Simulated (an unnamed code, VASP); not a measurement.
# Li2MgReO6: VASP beside the unnamed code

INCAR

```
  PREC = Accurate
  ENCUT = 520
  EDIFF = 1E-6
  ISMEAR = -1
  SIGMA = 0.0742
  LREAL = F
  LASPH = T
  NELM = 100
  ALGO = Fast
  ISIF = 2
  LWAVE = F
  LCHARG = T
  GGA = PE
  LELF = T
  LVHAR = T
  NBANDS = 36
```

KPOINTS

```
regular mesh
0
Gamma
  8 8 8
```

File POSCAR:

```
Li2MgReO6
1.0
    0.0000000000      5.0292270000      0.0000000000
    5.0292270000      0.0000000000      0.0000000000
    2.5146130000      2.5146130000     -3.5764660000
Re O Mg Li
1 6 1 2
Direct
    0.0000000000      0.0000000000      0.0000000000
    0.2466000000      0.2466000000      0.0000000000
    0.2466000000      0.7534000000      0.0000000000
    0.7534000000      0.7534000000      0.0000000000
    0.7534000000      0.2466000000      0.0000000000
    0.2471000000      0.2471000000      0.5058000000
    0.7529000000      0.7529000000      0.4942000000
    0.5000000000      0.5000000000      0.0000000000
    0.7500000000      0.2500000000      0.5000000000
    0.2500000000      0.7500000000      0.5000000000
```

Input for the unnamed code:

```yaml
crystal:
  lattice:
    - [0.0, 5.029227, 0.0]
    - [5.029227, 0.0, 0.0]
    - [2.514613, 2.514613, -3.576466]
  atoms:
    - { symbol: Re, position: [0.0, 0.0, 0.0] }
    - { symbol: O, position: [0.2466, 0.2466, 0.0] }
    - { symbol: O, position: [0.2466, 0.7534, 0.0] }
    - { symbol: O, position: [0.7534, 0.7534, 0.0] }
    - { symbol: O, position: [0.7534, 0.2466, 0.0] }
    - { symbol: Mg, position: [0.5, 0.5, 0.0] }
    - { symbol: O, position: [0.2471, 0.2471, 0.5058] }
    - { symbol: O, position: [0.7529, 0.7529, 0.4942] }
    - { symbol: Li, position: [0.75, 0.25, 0.5] }
    - { symbol: Li, position: [0.25, 0.75, 0.5] }
  symmetry: { tolerance: 0.0003 }
kpoints:
  mp_grid: { grid: [8, 8, 8], shift: [0, 0, 0] }
  band_path:
    path:
      - [0.0, 0.0, 0.0]
      - [0.5, 0.5, 0.5]
      - [0.5, 0.5, 0.25]
      - [0.0, 0.5, 0.0]
      - [0.0, 0.0, 0.0]
      - [0.0, 0.0, -0.5]
      - [0.0, 0.25282514, -0.37358743]
      - [0.0, 0.74717486, 0.37358743]
      - [0.0, 0.0, 0.0]
      - [0.5, 0.5, 0.5]
      - [0.25282514, 0.74717486, 0.5]
    npoints: 6
magnetization:
  spin_polarized: false
scf:
  occupations: { method: fermi_dirac, width: 0.0742 }
  lower_state_search: "off"
  max_iter: 200
hamiltonian:
  pseudopotentials: { kind: paw }
  xc: pbe
basis:
  ecutwfc: 420
  fft_grid_basis: typed
output:
  forces: true
  stress: true
  eigenvalues: true
  populations: true
  elf: true
  write_potential: true
  volumetric_format: npy
  dos:
    e_range: [-12, 8]
    de: 0.05
    projected: { site_lists: { Li: [Li], Mg: [Mg], O: [O], Re: [Re] } }
checkpoint:
  read: saved_state
```

Alike in both runs: task single point; functional PBE; k mesh 8 × 8 × 8; occupations fermi-dirac, width 0.0742 eV; no spin polarisation.

|  | VASP | unnamed code |
| --- | --- | --- |
| version | VASP 6.6.1 | unnamed code |
| potentials or method | VASP PAW PBE potentials, release 64 (Re, O, Mg, Li_sv) | PAW plane waves |
| plane-wave cutoff (eV) | 520 | 420 |
| valence electrons in the cell | 51 | 67 |

```csv
,VASP,unnamed code,unnamed code less VASP
rms of the force components (eV/Å),1.328,1.013,-0.3147
```

The two sets of potentials don't hold the same shells in valence.

Caveats: an odd number of electrons without spin polarisation forces a metal; a magnetic or distorted state may lie lower. The runs have no spin-orbit coupling, so splittings on Re are missing.
